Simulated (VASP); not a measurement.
# SiTe2 (R3m) in VASP: notebook

The runs below take SiTe2 through single point, relaxation of cell and atoms, with PBE+D3(BJ).

Program: VASP 6.6.1. These are calculated values, not measurements. Logs are shortened: lines on timing, memory, paths and dates and some standing lists are left out, and cuts for length are marked.

**1. The cell of the first run**

Symmetry: R3m, No. 160, trigonal system. The conventional cell has a = 3.812 Å, b = 3.812 Å, c = 17.971 Å, α = 90.00°, β = 90.00°, γ = 120.00°. Si (site symmetry 3m) has 6 Te at 2.80 to 2.83 Å and 6 Si at 3.81 Å within 3.9 Å. Within 3.9 Å of Te (site symmetry 3m) lie 3 Si at 2.83 Å and 10 Te at 3.31 to 3.81 Å. Within 3.9 Å of Te (site symmetry 3m) lie 3 Si at 2.80 Å and 10 Te at 3.31 to 3.81 Å.

**2. Single point, PBE+D3(BJ)**

Input file INCAR:

```
SYSTEM = SiTe2
PREC = Accurate ; ENCUT = 520
EDIFF = 1E-6 ; ISMEAR = -1
SIGMA = 0.02 ; LREAL = .FALSE.
LASPH = .TRUE. ; NELM = 100
ALGO = Normal ; ISIF = 2
LWAVE = .FALSE. ; LCHARG = .FALSE.
GGA = PE ; IVDW = 12
NBANDS = 15
```

Input file KPOINTS:

```
regular mesh
0
G
  8 8 8
  0 0 0
```

Input file POSCAR:

```
SiTe2
1.0
    1.9058123643      1.1003212815      5.9902587434
   -1.9058123643      1.1003212815      5.9902587434
    0.0000000000     -2.2006425630      5.9902587434
Si Te
1 2
Direct
   -0.0010750970     -0.0010750970     -0.0010750970
    0.4316944467      0.4316944467      0.4316944467
    0.2360473169      0.2360473169      0.2360473169
```

Potentials or basis: VASP PAW PBE potentials, release 64 (Si, Te).

The run is started by

```sh
$ cat potpaw_PBE.64/Si/POTCAR potpaw_PBE.64/Te/POTCAR > POTCAR
$ mpirun -np 1 vasp_std > vasp.out
```

OUTCAR:

```text
SYSTEM = SiTe2
   PREC = Accurate
   ENCUT = 520
   EDIFF = 1E-6
   ISMEAR = -1
   LREAL = .FALSE.
   LASPH = .TRUE.
   NELM = 100
   ISIF = 2
   GGA = PE
   IVDW = 12
 IVDW          = 12

 ion  position               nearest neighbor table
   1  0.999  0.999  0.999-   3 2.80   3 2.80   3 2.80   2 2.83   2 2.83   2 2.83
   2  0.432  0.432  0.432-   1 2.83   1 2.83   1 2.83   3 3.31   3 3.31   3 3.31   3 3.52
   3  0.236  0.236  0.236-   1 2.80   1 2.80   1 2.80   2 3.31   2 3.31   2 3.31   2 3.52

  LATTYP: Found a trigonal (rhomboedric) cell.
 ALAT       =     6.3816947203
 COS(alpha) =     0.8216314730

  Lattice vectors:

 A1 = (   1.9058123643,   1.1003212815,   5.9902587434)
 A2 = (  -1.9058123643,   1.1003212815,   5.9902587434)
 A3 = (   0.0000000000,  -2.2006425630,   5.9902587434)

Analysis of symmetry for initial positions (statically):
=====================================================================
 Subroutine PRICEL returns:
 Original cell was already a primitive cell.

 Routine SETGRP: Setting up the symmetry group for a
 trigonal (rhombohedral) supercell.

 Subroutine GETGRP returns: Found  6 space group operations
 (whereof  6 operations were pure point group operations)
 out of a pool of 12 trial point group operations.

The static configuration has the point symmetry C_3v.

Analysis of symmetry for dynamics (positions and initial velocities):
=====================================================================
 Subroutine PRICEL returns:
 Original cell was already a primitive cell.

 Routine SETGRP: Setting up the symmetry group for a
 trigonal (rhombohedral) supercell.

 Subroutine GETGRP returns: Found  6 space group operations
 (whereof  6 operations were pure point group operations)
 out of a pool of 12 trial point group operations.

The dynamic configuration has the point symmetry C_3v.

 Subroutine INISYM returns: Found  6 space group operations
 (whereof  6 operations are pure point group operations),
 and found     1 'primitive' translations

----------------------------------------------------------------------------------------

                                     Primitive cell

  volume of cell :      75.3696

  direct lattice vectors                    reciprocal lattice vectors
     1.905812364  1.100321282  5.990258743     0.262355313  0.151470911  0.055645899
    -1.905812364  1.100321282  5.990258743    -0.262355313  0.151470911  0.055645899
     0.000000000 -2.200642563  5.990258743     0.000000000 -0.302941822  0.055645899

[... 96 lines left out ...]
   NELECT =      16.0000    total number of electrons
   NUPDOWN=      -1.0000    fix difference up-down
   EMIN   =  10.00;   EMAX   =-10.00  energy-range for DOS
   EFERMI =   0.00;   METHOD = LEGACY
   ISMEAR =    -1;   SIGMA  =   0.02  broadening in eV -4-tet -1-fermi 0-gaus
   EFERMI_NEDOS =   21; number of points for ismear=-14 and -15
   IALGO  =     38    algorithm
   IMIX   =      4    mixing-type and parameters
     AMIX     =   0.40;   BMIX     =  1.00
     AMIX_MAG =   1.60;   BMIX_MAG =  1.00
  volume/ion in A,a.u.               =      25.12       169.54
  Fermi-wavevector in a.u.,A,eV,Ry     =   0.976598  1.845503 12.976480  0.953744
  Thomas-Fermi vector in A             =   2.107230
   LORBIT       =      0    0 simple, 1 ext, 2 COOP (PROOUT), +10 PAW based schemes
   GGA     = PE    functional components
   LHFCALC =     F    Hartree Fock is set to
   AEXX    =    0.0000 exact exchange contribution
   IVDW    =    12    specifies the selected vdW correction
   LEPSILON=     F    determine dielectric tensor
   LRPA    =     F    only Hartree local field effects (RPA)
 non-spin polarized calculation
  energy-cutoff  :      520.00
  volume of cell :       75.37
 maximum number of plane-waves:      2049
   NGX = 23   NGY = 23   NGZ = 23

 number of electron      16.0000000 magnetization

 Free energy of the ion-electron system (eV)
  ---------------------------------------------------
  ext. energy  EPLUGINS =         0.00000000
  ---------------------------------------------------
  free energy    TOTEN  =       -10.89748598 eV

  energy without entropy =      -10.89564580  energy(sigma->0) =      -10.89656589

 E-fermi :   7.8187     XC(G=0):  -9.9767

 val. band max:        7.8079387339   @ k =   0.5000   0.5000   0.1250
 cond. band min:       7.8369560297   @ k =   0.2500  -0.0000   0.0000
 fundamental gap:      0.0290172958
 Fermi energy:         7.8187004441

 k-point     1 :       0.0000    0.0000    0.0000
  band No.  band energies     occupation
      1      -6.1715      2.00000
      2      -3.4019      2.00000
      3      -0.3658      2.00000
      4       6.8928      2.00000
      5       6.8928      2.00000
      6       7.5365      2.00000
      7       7.5365      2.00000
      8       7.5894      1.99998
      9       7.7028      1.99394
     10      10.2382      0.00000
     11      10.2382      0.00000
     12      12.5292      0.00000
     13      13.4296      0.00000
     14      14.1668      0.00000
[... 401 lines left out ...]
      2      -3.4274      2.00000
      3       0.6331      2.00000
      4       3.0759      2.00000
      5       4.9121      2.00000
      6       5.9030      2.00000
      7       6.6423      2.00000
      8       7.0533      2.00000
      9       8.1101      0.00000
     10       9.8926      0.00000
     11      11.4880      0.00000
     12      11.5995      0.00000
     13      13.7549      0.00000
     14      14.4591      0.00000
     15      15.6394      0.00000

 [... further k-points ...]

------------------------ aborting loop because EDIFF is reached ----------------------------------------

 Edisp (eV)   -1.36637

 E8    (eV) :    -0.6095

  FORCE on cell =-STRESS in cart. coord.  units (eV):
  Direction    XX          YY          ZZ          XY          YZ          ZX
  --------------------------------------------------------------------------------------
  -------------------------------------------------------------------------------------
  Total       0.01619     0.01619     0.00320     0.00000     0.00000    -0.00000
  in kB       0.34410     0.34410     0.06810     0.00000     0.00000    -0.00000
  external pressure =        0.25 kB  Pullay stress =        0.00 kB

 VOLUME and BASIS-vectors are now :
 -----------------------------------------------------------------------------
  energy-cutoff  :      520.00
  volume of cell :       75.37
      direct lattice vectors                 reciprocal lattice vectors
     1.905812364  1.100321282  5.990258743     0.262355313  0.151470911  0.055645899
    -1.905812364  1.100321282  5.990258743    -0.262355313  0.151470911  0.055645899
     0.000000000 -2.200642563  5.990258743     0.000000000 -0.302941822  0.055645899

 POSITION                                       TOTAL-FORCE (eV/Angst)
 -----------------------------------------------------------------------------------
      0.00000      0.00000     17.95146         0.000000     -0.000000     -0.000717
      0.00000      0.00000      7.75788         0.000000     -0.000000      0.010167
      0.00000      0.00000      4.24195         0.000000      0.000000     -0.009451
 -----------------------------------------------------------------------------------
    total drift:                               -0.000000     -0.000000     -0.000363

  FREE ENERGIE OF THE ION-ELECTRON SYSTEM (eV)
  ---------------------------------------------------
  free  energy   TOTEN  =       -12.2638601610 eV

  energy  without entropy=      -12.2620199849  energy(sigma->0) =      -12.26294007
```

Wall time 68 s (1 thread of Intel Xeon 6975P-C (Granite Rapids), shared host); peak memory 0.34 GiB.

Results:

| Item | Value |
| --- | --- |
| Free energy | -12.2639 eV |
| Pressure | 0.0 GPa |
| Largest force | 0.010 eV/Å |
| Band gap on the k mesh | zero (bands 8 and 9 overlap by 2.17 eV) |
| Dispersion energy per atom | -0.455 eV |

Forces on the atoms (eV/Å):
```
Si   0.000  0.000 -0.001
Te   0.000  0.000  0.010
Te   0.000  0.000 -0.009
```

Caveat: spin-orbit coupling is left out, which moves the levels of the heavy elements.

(Continued in part 2 of 2.)

The gap in the log of VASP goes by the Fermi energy; the results here count the filled bands.